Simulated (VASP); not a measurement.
Input:

```
GaN
1.0
    0.00000     2.24767     2.24767
    2.24767     0.00000     2.24767
    2.24767     2.24767     0.00000
Ga N
1 1
Direct
  0.00000   0.00000   0.00000
  0.25000   0.25000   0.25000
```

The numbers are results of PBEsol GGA, VASP's PBE PAW potentials (set 64) (plane waves; VASP 6.6.1), not measurements. Run with 600 eV cut-off, 10×10×10 Γ-centred mesh, Gaussian smearing of 0.050 eV, potentials Ga_d N.

Stress in GPa, positive for a compressed cell; the cube axes lie along x, y and z, and the ions stay on their sites.

```csv
strain,σxx,σyy,σzz
none,-0.06,-0.06,-0.06
"εxx = -0.5 %, εyy = -0.5 %, εzz = -0.5 %",2.90,2.90,2.90
εzz = -0.5 %,0.69,0.69,1.30
```

### Question
Fit C11 and C12 to these rows, and predict the stress for εyy = +1.5 %.

### Answer
Least squares on Δσ_i = −C11 ε_i − C12 (ε_j + ε_k) over all components shown gives C11 = 278 GPa and C12 = 156 GPa, and so σxx, σyy, σzz = -2.40, -4.23, -2.40 GPa. The run gave -2.14, -4.07, -2.14 GPa; the difference holds the non-linear terms and numerical noise.

Left out are shears, moved atoms, failed runs and, from the fit, strains over 2.5 %.

The compound is GaN in the zinc blende structure, a metastable form; wurtzite is the usual one.
